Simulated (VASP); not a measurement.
**PbI₂ (space group R-3m): computed properties**

All values below come from LDA (Ceperley-Alder, Perdew-Zunger), VASP's LDA PAW potentials (set 64) (plane waves; VASP).

| Item | Result |
|---|---|
| space group | R-3m (166) |
| cell | a = b = 4.459 Å, c = 20.592 Å, α = β = 90.00°, γ = 120.00° |
| volume per atom | 39.40 Å³/atom |
| band gap (over mesh and band path) | 1.92 eV |
| smallest direct gap (over mesh and band path) | 1.92 eV |
| band-edge character without spin-orbit coupling | direct, T to T |
| band gap with spin-orbit coupling | 1.28 eV |
| density | 6.48 g/cm³ |

PbI2 has the trigonal space group R-3m, hexagonal axes (No. 166), Pearson symbol hR3. Cell: a = b = 4.4593 Å, c = 20.5923 Å, α = β = 90.00°, γ = 120.00°. Pb on 3a sees 6 I at 3.184 Å (octahedral). I on 6c has 3 Pb at 3.184 Å (trigonal pyramidal). (Neighbours: up to the widest gap in distance over summed covalent radii, below 1.35, at either atom; cation-cation and far metal-metal contacts left out.)
(The calculation used a cell of 3 atoms; values per cell refer to that cell.)

Unless said otherwise, spin-orbit coupling is left out, though it shifts the bands of the heavy elements here.

The structure comes from a computed database's PbI2 entry (R-3m); how it stands against other phases isn't given here. It was relaxed first, which changed the volume by -13 %. Symmetry was kept, so distortions that lower it aren't found.
